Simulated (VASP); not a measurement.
A convergence study with VASP on Ni (fcc): a few settings are varied, all else stays as given below, so the limit is that of these other settings.

```
Ni
1.0
    0.00000     1.76000     1.76000
    1.76000     0.00000     1.76000
    1.76000     1.76000     0.00000
Ni
1
Cartesian
  0.00000   0.00000   0.00000
```
Starting moments (μB, in the order of the record's atoms Ni): 0.8.

The numbers are results of PBE GGA, VASP's PBE PAW potentials (set 64) (plane waves; VASP 6.6.1), not measurements. The last row used: 550 eV cut-off, 26×26×26 Γ-centred mesh, second-order Methfessel-Paxton smearing of 0.40 eV, potentials Ni.

```tsv
setting	E (eV/atom)	pressure (GPa)	moment (μB)	irreducible k-points
ISMEAR = -1, SIGMA = 0.01, 10×10×10 mesh	-5.4722	0.18	0.733	47
ISMEAR = -1, SIGMA = 0.2, 10×10×10 mesh	-5.4699	1.00	0.516	47
ISMEAR = 0, SIGMA = 0.01, 10×10×10 mesh	-5.4722	0.18	0.734	47
ISMEAR = 0, SIGMA = 0.2, 10×10×10 mesh	-5.4732	0.21	0.696	47
ISMEAR = 1, SIGMA = 0.01, 10×10×10 mesh	-5.4722	0.18	0.734	47
ISMEAR = 1, SIGMA = 0.2, 10×10×10 mesh	-5.4727	0.13	0.717	47
ISMEAR = 2, SIGMA = 0.01, 10×10×10 mesh	-5.4722	0.18	0.734	47
ISMEAR = 2, SIGMA = 0.2, 10×10×10 mesh	-5.4726	0.14	0.721	47
ISMEAR = -1, SIGMA = 0.05, 20×20×20 mesh	-5.4707	-0.31	0.628	256
ISMEAR = -1, SIGMA = 0.2, 20×20×20 mesh	-5.4699	0.79	0.472	256
ISMEAR = 0, SIGMA = 0.05, 20×20×20 mesh	-5.4706	-0.42	0.631	256
ISMEAR = 0, SIGMA = 0.2, 20×20×20 mesh	-5.4710	-0.11	0.624	256
ISMEAR = 1, SIGMA = 0.05, 20×20×20 mesh	-5.4706	-0.44	0.632	256
ISMEAR = 1, SIGMA = 0.2, 20×20×20 mesh	-5.4705	-0.40	0.630	256
ISMEAR = 2, SIGMA = 0.05, 20×20×20 mesh	-5.4706	-0.43	0.632	256
ISMEAR = 2, SIGMA = 0.2, 20×20×20 mesh	-5.4706	-0.40	0.630	256
ISMEAR = -1, SIGMA = 0.05, 26×26×26 mesh	-5.4698	-0.27	0.624	511
ISMEAR = -1, SIGMA = 0.4, 26×26×26 mesh	-5.5148	3.83	0.000	511
ISMEAR = 0, SIGMA = 0.05, 26×26×26 mesh	-5.4696	-0.30	0.636	511
ISMEAR = 0, SIGMA = 0.4, 26×26×26 mesh	-5.4719	0.47	0.572	511
ISMEAR = 1, SIGMA = 0.05, 26×26×26 mesh	-5.4695	-0.27	0.643	511
ISMEAR = 1, SIGMA = 0.4, 26×26×26 mesh	-5.4721	-0.24	0.653	511
ISMEAR = 2, SIGMA = 0.05, 26×26×26 mesh	-5.4695	-0.26	0.645	511
ISMEAR = 2, SIGMA = 0.4, 26×26×26 mesh	-5.4706	-0.28	0.630	511
```

Left out are rungs that failed or repeat a setting and relaxations that didn't move; long series are thinned to 24 rows.

The compound is Ni in the fcc structure. The cell was not relaxed at this level. All runs started ferromagnetic; with Fermi-Dirac smearing (ISMEAR = -1) of 0.4 eV the moment vanishes, so that row is a non-magnetic state. E is the energy extrapolated to zero smearing, not the free energy at the given SIGMA. This extrapolation is only good for small widths: the low E of the non-magnetic row comes from its wide Fermi-Dirac smearing and doesn't mean that non-magnetic Ni is the more stable state.
